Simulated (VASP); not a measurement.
These are LDA (Ceperley-Alder, Perdew-Zunger), VASP's LDA PAW potentials (set 64) (plane waves; VASP) values and carry that method's errors.

The input files of a VASP run:

INCAR:
```
! general
SYSTEM = BN
PREC   = Accurate
ENCUT  = 400   ! plane-wave cut-off (eV)
LREAL  = .FALSE.
LASPH  = .TRUE.   ! aspherical one-centre terms

! electronic loop
EDIFF  = 1E-6   ! SCF stop (eV)
NELM   = 100   ! most electronic steps
ALGO   = Normal   ! blocked Davidson

! smearing
ISMEAR = 1   ! Methfessel-Paxton
SIGMA  = 0.1   ! width (eV)

! ions
ISIF   = 2   ! forces and stress, cell fixed

! output
LWAVE  = .FALSE.
LCHARG = .FALSE.
```

KPOINTS:
```
Automatic mesh
0
Gamma
11 11 3
0 0 0
```

File POSCAR:
```
BN
1
    2.6368710000     0.0000000000     0.0000000000
   -1.3184360000     2.2835970000     0.0000000000
    0.0000000000     0.0000000000     8.6324400000
B N
4 4
Direct
  0.0023380000   0.0060710000  -0.0008020000
 -0.0163300000  -0.0088000000   0.4997080000
  0.6673320000   0.3264440000   0.7489680000
  0.3408650000   0.6599470000   0.2503130000
  0.0087290000   0.0044990000   0.8103830000
 -0.0017490000   0.0077860000   0.3136930000
  0.6619380000   0.3283240000   0.5641030000
  0.3368780000   0.6757300000   0.0648940000
```

POTCAR, in this order: B N (LDA.64 set). Program: vasp_std.

Output

OSZICAR:
```
       N       E                     dE             d eps       ncg     rms          rms(c)
DAV:   1     0.890364292423E+02    0.89036E+02   -0.14892E+04  7644   0.120E+03
DAV:   2    -0.758363385667E+02   -0.16487E+03   -0.15714E+03 10578   0.256E+02
DAV:   3    -0.805708381308E+02   -0.47345E+01   -0.47195E+01  9464   0.469E+01
DAV:   4    -0.806113917901E+02   -0.40554E-01   -0.40507E-01  9574   0.455E+00
DAV:   5    -0.806120072698E+02   -0.61548E-03   -0.61524E-03  9384   0.519E-01    0.121E+01
DAV:   6    -0.771736049078E+02    0.34384E+01   -0.12218E+01  9154   0.203E+01    0.573E+00
DAV:   7    -0.768749942324E+02    0.29861E+00   -0.34910E-01  9497   0.413E+00    0.348E+00
DAV:   8    -0.767609077185E+02    0.11409E+00   -0.21552E-01  9115   0.288E+00    0.366E-01
DAV:   9    -0.767579522269E+02    0.29555E-02   -0.65532E-03  9447   0.549E-01    0.141E-01
DAV:  10    -0.767577980973E+02    0.15413E-03   -0.13574E-03  9518   0.216E-01    0.469E-02
DAV:  11    -0.767577591706E+02    0.38927E-04   -0.22086E-04  9439   0.869E-02    0.122E-02
DAV:  12    -0.767577604773E+02   -0.13067E-05   -0.68676E-06  9399   0.206E-02    0.796E-03
DAV:  13    -0.767577606751E+02   -0.19774E-06   -0.17596E-06  6492   0.859E-03
   1 F= -.76757761E+02 E0= -.76757775E+02  d E =0.421794E-04
```

OUTCAR:
```
------------------------ aborting loop because EDIFF is reached ----------------------------------------
  FORCE on cell =-STRESS in cart. coord.  units (eV):
  Direction    XX          YY          ZZ          XY          YZ          ZX
  --------------------------------------------------------------------------------------
  Total      -14.4447996    -14.6926513    -13.7482901     -0.0459465      0.1091121     -0.0547319
  in kB     -445.2256624   -452.8650848   -423.7574581     -1.4161884      3.3631153     -1.6869763
  external PRESSURE =    -440.6160684 kB  Pullay stress =       0.0000000 kB
  volume of cell :       51.98
      direct lattice vectors                 reciprocal lattice vectors
     2.636871000  0.000000000  0.000000000     0.379237361  0.218952902  0.000000000
    -1.318436000  2.283597000  0.000000000     0.000000000  0.437905637  0.000000000
     0.000000000  0.000000000  8.632440000     0.000000000  0.000000000  0.115842103
  FREE ENERGIE OF THE ION-ELECTRON SYSTEM (eV)
  ---------------------------------------------------
  free  energy   TOTEN  =       -76.7577606751 eV

  energy  without entropy=      -76.7578028545  energy(sigma->0) =      -76.75777473
```
(Selected blocks of OUTCAR.)

**OUTCAR**
```
 val. band max:        6.4502240357   @ k =   0.0000   0.0000   0.0000

 cond. band min:      11.4647997388   @ k =   0.0000   0.4545   0.0000


 Fermi energy:         6.5221090194

 k-point     1 :       0.0000    0.0000    0.0000
  band No.  band energies     occupation
      1     -12.8056      2.00000
      2     -11.5069      2.00000
      3     -11.3704      2.00000
      4      -8.9582      2.00000
      5      -3.6892      2.00000
      6       1.0237      2.00000
      7       1.1528      2.00000
      8       4.3366      2.00000
      9       4.4292      2.00000
     10       5.0238      2.00000
     11       5.2194      2.00000
     12       5.4046      2.00000
     13       5.4549      2.00000
     14       6.0793      2.00000
     15       6.3582      2.04250
     16       6.4502      1.93256
     17      14.1102      0.00000
     18      14.2621      0.00000
     19      14.5459      0.00000
     20      14.6354      0.00000
     21      14.9636      0.00000

 k-point     2 :       0.0909    0.0000    0.0000
  band No.  band energies     occupation
      1     -12.6398      2.00000
      2     -11.3505      2.00000
      3     -11.2136      2.00000
      4      -8.8355      2.00000
      5      -3.5248      2.00000
      6       1.0705      2.00000
      7       1.1862      2.00000
      8       3.6105      2.00000
      9       4.0810      2.00000
     10       4.4233      2.00000
     11       4.7434      2.00000
     12       4.9956      2.00000
     13       5.1283      2.00000
     14       5.7375      2.00000
     15       5.9227      2.00000
     16       6.2714      2.00225
     17      13.9391      0.00000
     18      14.4246      0.00000
     19      14.8448      0.00000
     20      14.9538      0.00000
     21      14.9908      0.00000

 k-point     3 :       0.0000    0.0909    0.0000
  band No.  band energies     occupation
      1     -12.6399      2.00000
      2     -11.3505      2.00000
      3     -11.2137      2.00000
...
```

At this cut-off the stress carries a Pulay error, which pulls relaxed volumes low.

The structure was generated: BN was put into an ordered model structure, which need not be its known phase. The cell was not relaxed at this level, atoms are displaced from their ideal sites.
